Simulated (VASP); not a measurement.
These are PBEsol GGA, VASP's PBE PAW potentials (set 64) (plane waves; VASP) values and carry that method's errors.

Gaps are without spin-orbit coupling.

Order these relaxed crystals by band gap, smallest first: CsBr, Pm-3m (221); Mg3Sb2, P-3m1 (164); ZnSe, F-43m (216); CdSe, F-43m (216).

Mg3Sb2, P-3m1 (164) (0.18 eV), CdSe, F-43m (216) (0.48 eV), ZnSe, F-43m (216) (1.24 eV), CsBr, Pm-3m (221) (4.42 eV)
